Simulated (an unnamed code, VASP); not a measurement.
# Mo2CO2: VASP beside the unnamed code, part 2 of 2

One calculation is typed for both programs; each brings its own data sets. How far apart do they land? The cell is taken from a series of runs on this material, whose earlier steps may have relaxed, scaled, displaced or heated it; both programs get it as it stands.

VASP 6.6.1 and the unnamed code.

So far. Step 2 (VASP: single point, PBE, pair 1): The run ends at a pressure of 0.10 GPa, with forces up to 0.24 eV/Å.

**5. VASP: single point, PBE, pair 2**

Level of this step: PBE, no spin polarisation; plane waves and PAW (C, Mo_sv, O) (VASP).

With cell and atoms fixed, the geometry can't cause a difference; cores, projectors, grids and the points listed under the comparison can.

File INCAR:

```
SYSTEM = Mo2CO2
PREC = Accurate
ENCUT = 520
EDIFF = 1E-06
NELM = 120
ISMEAR = 1
SIGMA = 0.2
LREAL = .FALSE.
ALGO = Normal
GGA = PE
NBANDS = 54
LASPH = .TRUE.
LORBIT = 11
LWAVE = .FALSE.
LCHARG = .FALSE.
ISIF = 2
LDIPOL = .TRUE.
IDIPOL = 3
DIPOL = 0.5 0.5 0.307
LVHAR = .TRUE.
GGA_COMPAT = .FALSE.
NELMDL = -8
KPAR = 2
```

File POSCAR:

```
Mo2CO2
1.0
    3.0933938177      0.0000000000      0.0000000000
    0.0000000000      5.3579152601      0.0000000000
    0.0000000000      0.0000000000     32.6000000000
C Mo O
2 4 4
Direct
    0.0000000000      0.9932294588      0.3026006584
    0.5000000000      0.5067705412      0.3108962742
    0.0000000000      0.3118737387      0.3408728670
    0.5000000000      0.8547929280      0.3411155257
    0.5000000000      0.1881262613      0.2726240656
    0.0000000000      0.6452070720      0.2723814069
    0.5000000000      0.1617147471      0.3780875364
    0.0000000000      0.6716185862      0.3724739315
    0.0000000000      0.3382852529      0.2354093962
    0.5000000000      0.8283814138      0.2410230011
```

File KPOINTS:

```
Automatic mesh
0
Gamma
12 8 1
0 0 0
```

The projector-augmented-wave data sets are C, Mo_sv and O (PBE family, release 64).

On the command line:

```console
mpirun -np 2 vasp_std
```

Numbers of over 12 decimals in the logs are rounded to 6 here.

Output:

```text
[... set-up lines as in an earlier step ...]
 entering main loop
       N       E                     dE             d eps       ncg     rms          rms(c)
DAV:   1     0.813912891799E+03    0.81391E+03   -0.48674E+04  5076   0.133E+03
DAV:   2    -0.302517421422E+02   -0.84416E+03   -0.83199E+03  5018   0.351E+02
DAV:   3    -0.108064531307E+03   -0.77813E+02   -0.76476E+02  4352   0.997E+01
DAV:   4    -0.110885127979E+03   -0.28206E+01   -0.27897E+01  4988   0.182E+01
[...]
DAV:  27    -0.910740250119E+02   -0.17177E-05   -0.63850E-08  2058   0.104E-03    0.483E-04
DAV:  28    -0.910740267443E+02   -0.17324E-05   -0.43393E-08  2052   0.576E-04    0.171E-04
DAV:  29    -0.910740275896E+02   -0.84527E-06   -0.22394E-08  2040   0.427E-04
   1 F= -.91074028E+02 E0= -.91075408E+02  d E =0.414168E-02
```

From OUTCAR (step 5):

```text
  Total       -2.8128700      1.5089551      2.4344569      0.0000000      2.0201394      0.0000000
  in kB       -8.3408745      4.4744353      7.2187835      0.0000000      5.9902267      0.0000000
  external PRESSURE =       1.1174481 kB  Pullay stress =       0.0000000 kB

 POSITION                                       TOTAL-FORCE (eV/Angst)
 -----------------------------------------------------------------------------------
      0.00000      5.32164      9.86478         0.000000      0.074540      0.256898
      1.54670      2.71523     10.13522         0.000000     -0.074540     -0.256898
      0.00000      1.67099     11.11246         0.000000      0.518396      0.703041
      1.54670      4.57991     11.12037         0.000000     -0.164381      0.163876
      1.54670      1.00796      8.88754         0.000000     -0.518396     -0.703041
      0.00000      3.45696      8.87963         0.000000      0.164381     -0.163876
      1.54670      0.86645     12.32565         0.000000      0.123098     -0.022408
      0.00000      3.59848     12.14265         0.000000      0.158336      0.187588
      0.00000      1.81250      7.67435         0.000000     -0.123098      0.022408
      1.54670      4.43840      7.85735         0.000000     -0.158336     -0.187588
 -----------------------------------------------------------------------------------
    total drift:                                0.000000      0.000002      0.000060

  FREE ENERGIE OF THE ION-ELECTRON SYSTEM (eV)
  ---------------------------------------------------
  free  energy   TOTEN  =       -91.0740275896 eV

  energy  without entropy=      -91.0781692719  energy(sigma->0) =      -91.07540815

[... 2 parts as in an earlier step ...]

[... 1 further part left out ...]
[key lines of the parts left out:]
E-fermi :  -3.3515
```

The run ends at a pressure of 0.11 GPa, with forces up to 0.87 eV/Å.

**6. The unnamed code: single point, PBE, pair 2**

The same cell, functional, mesh and smearing now go to the unnamed code, which takes its cutoff from its data sets.

The cell is taken from a series of runs on this material, whose earlier steps may have relaxed, scaled, displaced or heated it; both programs get it as it stands.

File input.yaml:

```yaml
crystal:
  lattice:
    - [3.0933938177, 0.0, 0.0]
    - [0.0, 5.3579152601, 0.0]
    - [0.0, 0.0, 32.6]
  atoms:
    - { symbol: C, position: [0.0, -0.0067705412, 0.3026006584] }
    - { symbol: C, position: [0.5, 0.5067705412, 0.3108962742] }
    - { symbol: Mo, position: [0.0, 0.3118737387, 0.340872867] }
    - { symbol: Mo, position: [0.5, 0.854792928, 0.3411155257] }
    - { symbol: Mo, position: [0.5, 0.1881262613, 0.2726240656] }
    - { symbol: Mo, position: [1.0, 0.645207072, 0.2723814069] }
    - { symbol: O, position: [0.5, 0.1617147471, 0.3780875364] }
    - { symbol: O, position: [1.0, 0.6716185862, 0.3724739315] }
    - { symbol: O, position: [0.0, 0.3382852529, 0.2354093962] }
    - { symbol: O, position: [0.5, 0.8283814138, 0.2410230011] }
  periodic: [true, true, false]
kpoints:
  mp_grid: { grid: [12, 8, 1] }
hamiltonian:
  xc: pbe
  pseudopotentials: { kind: paw, paw: { folder: soft_1 } }
scf:
  occupations: { method: methfessel_paxton, width: 0.2 }
output:
  forces: true
  stress: true
  eigenvalues: true
  write_density: true
  write_potential: true
  elf: true
  volumetric_format: npy
```

On the command line:

```console
dft run input.yaml --threads 4 --pin off --max-ram 16384MiB --backend cpu --events-out ev --progress --plain --runs-dir out
```

Output:

```text
[...]
Crystal: 10 atoms, lattice volume = 540.317 Å³
Basis set: ecut = 420 eV, 10567 PW (Γ), exchange–correlation on 48×72×450 points (8 copies of the dense FFT grid, shifted against one another)
Bands: 54, of which v1, the nominal top of the filled ones, is band 44 counted from 1 (43 counted from 0)
Symmetry: 4 space group operations
[...]
k-points: 35 of 96
[...]
k-point 0: bands = [... 40 lower, -8.5949, -8.4590, -8.1494, -7.0776, -6.1181, -6.0362, -5.9726, -5.9366, ... 6 higher]
  k-point 1: bands = [... 40 lower, -8.2532, -8.1311, -8.0298, -7.0778, -6.2323, -6.1094, -5.9329, -5.8056, ... 6 higher]
  k-point 2: bands = [... 40 lower, -8.3570, -7.8681, -7.7308, -6.9196, -6.5122, -6.1326, -5.7983, -5.7262, ... 6 higher]
  k-point 34: bands = [... 40 lower, -8.3145, -8.3145, -6.0673, -6.0673, -6.0513, -6.0513, -5.1657, -5.1657, ... 6 higher]
[key lines of the parts left out:]
SCF converged after 12 iterations
Free energy (F): -22594.901864 eV
Fermi energy:    -6.498514 eV
P = ½ c Tr σ = -1.0407 N/m
```

Run time: 49 s. Hardware: 4 threads of Arm Neoverse V1, shared host; peak memory 1.4 GiB.

**7. Differences**

Forces (eV/Å; atoms numbered as in POSCAR):

```csv
atom,"unnamed code x, y, z","VASP x, y, z"
C1,"0.000, 0.077, 0.263","0.000, 0.075, 0.257"
C2,"0.000, -0.077, -0.263","0.000, -0.075, -0.257"
Mo3,"0.000, 0.496, 0.684","0.000, 0.518, 0.703"
Mo4,"0.000, -0.142, 0.164","0.000, -0.164, 0.164"
Mo5,"0.000, -0.496, -0.684","0.000, -0.518, -0.703"
Mo6,"0.000, 0.142, -0.164","0.000, 0.164, -0.164"
O7,"0.000, 0.112, -0.065","0.000, 0.123, -0.022"
O8,"0.000, 0.167, 0.162","0.000, 0.158, 0.188"
O9,"0.000, -0.112, 0.065","0.000, -0.123, 0.022"
O10,"0.000, -0.167, -0.162","0.000, -0.158, -0.188"
```

The forces differ by 16 meV/Å r.m.s., which is 6.5 % of the r.m.s. force of 0.254 eV/Å (both taken over all components). Where the cell holds vacuum, a pressure given here is an average over it and none of the material.

**8. The unnamed code: single point, PBE, pair 3**

A single point takes one fixed geometry, so differences don't come from the geometry; what else differs is listed under the comparison.

The cell is taken from a series of runs on this material, whose earlier steps may have relaxed, scaled, displaced or heated it; both programs get it as it stands.

File input.yaml:

```yaml
crystal:
  lattice:
    - [3.0933938177, 0.0, 0.0]
    - [0.0, 5.3579152601, 0.0]
    - [0.0, 0.0, 32.6]
  atoms:
    - { symbol: C, position: [0.0, -0.0106394218, 0.3002304825] }
    - { symbol: C, position: [0.5, 0.5106394218, 0.3132664501] }
    - { symbol: Mo, position: [0.0, 0.2996111132, 0.3408035359] }
    - { symbol: Mo, position: [0.5, 0.8670555535, 0.3411848567] }
    - { symbol: Mo, position: [0.5, 0.2003888868, 0.2726933967] }
    - { symbol: Mo, position: [1.0, 0.6329444465, 0.2723120759] }
    - { symbol: O, position: [0.5, 0.1588850788, 0.3796914236] }
    - { symbol: O, position: [1.0, 0.6744482545, 0.3708700443] }
    - { symbol: O, position: [0.0, 0.3411149212, 0.233805509] }
    - { symbol: O, position: [0.5, 0.8255517455, 0.2426268883] }
  periodic: [true, true, false]
kpoints:
  mp_grid: { grid: [12, 8, 1] }
hamiltonian:
  xc: pbe
  pseudopotentials: { kind: paw, paw: { folder: soft_1 } }
scf:
  occupations: { method: methfessel_paxton, width: 0.2 }
output:
  forces: true
  stress: true
  eigenvalues: true
```

Output:

```text
[...]
Crystal: 10 atoms, lattice volume = 540.317 Å³
Basis set: ecut = 420 eV, 10567 PW (Γ), exchange–correlation on 48×72×450 points (8 copies of the dense FFT grid, shifted against one another)
Bands: 54, of which v1, the nominal top of the filled ones, is band 44 counted from 1 (43 counted from 0)
Symmetry: 4 space group operations
[...]
k-points: 35 of 96
[...]
k-point 0: bands = [... 40 lower, -8.5445, -8.2373, -7.9691, -7.3203, -6.2385, -6.0822, -5.8927, -5.8227, ... 6 higher]
  k-point 1: bands = [... 40 lower, -8.2298, -8.1456, -7.8676, -7.3280, -6.3674, -6.2441, -5.8699, -5.7549, ... 6 higher]
  k-point 2: bands = [... 40 lower, -8.2630, -7.9057, -7.6813, -7.2069, -6.6916, -6.4363, -5.8601, -5.7692, ... 6 higher]
  k-point 34: bands = [... 40 lower, -8.1456, -8.1456, -6.1219, -6.1219, -6.0580, -6.0580, -5.3153, -5.3153, ... 6 higher]
[key lines of the parts left out:]
SCF converged after 12 iterations
Free energy (F): -22594.558002 eV
Fermi energy:    -6.671571 eV
P = ½ c Tr σ = -1.4701 N/m
```

Wall time 32 s (4 threads of Arm Neoverse V1, shared host); peak memory 1.5 GiB.

**9. VASP: single point, PBE, pair 3**

The same cell, functional, mesh and smearing now go to VASP, with its own data sets.

INCAR is that of step 5.

File POSCAR:

```
Mo2CO2
1.0
    3.0933938177      0.0000000000      0.0000000000
    0.0000000000      5.3579152601      0.0000000000
    0.0000000000      0.0000000000     32.6000000000
C Mo O
2 4 4
Direct
    0.0000000000      0.9893605782      0.3002304825
    0.5000000000      0.5106394218      0.3132664501
    0.0000000000      0.2996111132      0.3408035359
    0.5000000000      0.8670555535      0.3411848567
    0.5000000000      0.2003888868      0.2726933967
    0.0000000000      0.6329444465      0.2723120759
    0.5000000000      0.1588850788      0.3796914236
    0.0000000000      0.6744482545      0.3708700443
    0.0000000000      0.3411149212      0.2338055090
    0.5000000000      0.8255517455      0.2426268883
```

KPOINTS is that of step 5.

On the command line:

```console
mpirun -np 2 vasp_std
```

Output:

```text
[... set-up lines as in an earlier step ...]
 entering main loop
       N       E                     dE             d eps       ncg     rms          rms(c)
DAV:   1     0.811290668621E+03    0.81129E+03   -0.48714E+04  5092   0.133E+03
DAV:   2    -0.302574937882E+02   -0.84155E+03   -0.82896E+03  4984   0.351E+02
DAV:   3    -0.107351305260E+03   -0.77094E+02   -0.75752E+02  4378   0.993E+01
DAV:   4    -0.110132559615E+03   -0.27813E+01   -0.27543E+01  4996   0.181E+01
[...]
DAV:  27    -0.907253654192E+02   -0.19367E-05   -0.83290E-08  2106   0.927E-04    0.198E-04
DAV:  28    -0.907253666817E+02   -0.12625E-05   -0.36967E-08  2100   0.438E-04    0.115E-04
DAV:  29    -0.907253672917E+02   -0.60995E-06   -0.19459E-08  2088   0.346E-04
   1 F= -.90725367E+02 E0= -.90724356E+02  d E =-.303386E-02
```

OUTCAR, selected parts (step 9):

```text
  Total       -5.0913234      2.9548788      4.4537776      0.0000000      4.3043960      0.0000000
  in kB      -15.0970681      8.7619667     13.2065827      0.0000000     12.7636283      0.0000000
  external PRESSURE =       2.2904938 kB  Pullay stress =       0.0000000 kB

 POSITION                                       TOTAL-FORCE (eV/Angst)
 -----------------------------------------------------------------------------------
      0.00000      5.30091      9.78751         0.000000      0.221819      0.741237
      1.54670      2.73596     10.21249         0.000000     -0.221819     -0.741237
      0.00000      1.60529     11.11020         0.000000      1.685747      1.600476
      1.54670      4.64561     11.12263         0.000000     -1.219569      0.036961
      1.54670      1.07367      8.88980         0.000000     -1.685747     -1.600476
      0.00000      3.39126      8.87737         0.000000      1.219569     -0.036961
      1.54670      0.85129     12.37794         0.000000      0.311045     -0.148258
      0.00000      3.61364     12.09036         0.000000      0.457213      0.469879
      0.00000      1.82766      7.62206         0.000000     -0.311045      0.148258
      1.54670      4.42324      7.90964         0.000000     -0.457213     -0.469879
 -----------------------------------------------------------------------------------
    total drift:                                0.000000     -0.000003     -0.000035

  FREE ENERGIE OF THE ION-ELECTRON SYSTEM (eV)
  ---------------------------------------------------
  free  energy   TOTEN  =       -90.7253672917 eV

  energy  without entropy=      -90.7223334322  energy(sigma->0) =      -90.72435601

[... 2 parts as in an earlier step ...]

[... 1 further part left out ...]
[key lines of the parts left out:]
E-fermi :  -3.5243
```

The run ends at a pressure of 0.23 GPa, with forces up to 2.3 eV/Å.

**10. Comparison**

Forces (eV/Å; atoms numbered as in POSCAR):

```csv
atom,"unnamed code x, y, z","VASP x, y, z"
C1,"0.000, 0.227, 0.750","0.000, 0.222, 0.741"
C2,"0.000, -0.227, -0.750","0.000, -0.222, -0.741"
Mo3,"0.000, 1.649, 1.579","0.000, 1.686, 1.600"
Mo4,"0.000, -1.184, 0.047","0.000, -1.220, 0.037"
Mo5,"0.000, -1.649, -1.579","0.000, -1.686, -1.600"
Mo6,"0.000, 1.184, -0.047","0.000, 1.220, -0.037"
O7,"0.000, 0.293, -0.199","0.000, 0.311, -0.148"
O8,"0.000, 0.470, 0.448","0.000, 0.457, 0.470"
O9,"0.000, -0.293, 0.199","0.000, -0.311, 0.148"
O10,"0.000, -0.470, -0.448","0.000, -0.457, -0.470"
```

The forces differ by 21 meV/Å r.m.s., which is 2.9 % of the r.m.s. force of 0.732 eV/Å (both taken over all components). Where the cell holds vacuum, a pressure given here is an average over it and none of the material.

**11. Summary of results**

```json
{
  "r.m.s. force difference (single point, PBE, pair 1)": "14 meV/Å",
  "r.m.s. force difference (single point, PBE, pair 2)": "6.5 % of the r.m.s. force",
  "r.m.s. force difference (single point, PBE, pair 3)": "2.9 % of the r.m.s. force"
}
```

What this shows: The r.m.s. force difference is 6.5 % of the r.m.s. force (single point, PBE, pair 2), beyond the 3 % picked in this series as the mark of a large difference. What causes the difference of the single point, PBE, pair 1 pair stays open here. What causes the difference of the single point, PBE, pair 2 pair stays open here. 1 further pair of this series is not shown here. Such differences can come from data sets, numerical settings and the points named under the comparisons, not from the functional's error against experiment.

[Lines on the potential files, build, host, timing and source positions are cut from VASP's logs without a mark.]

[Logs are printed without paths, hosts, clocks, repeated set-up lines and the standing remarks that a program may print on its own settings, such as how far it seeks lower states.]

[Hosts, paths, dates, database ids (printed as entryN), source tags and the programs' standing remarks are cut or masked in the printed files.]

[VASP runs that did not converge can be left out without a line of their own.]
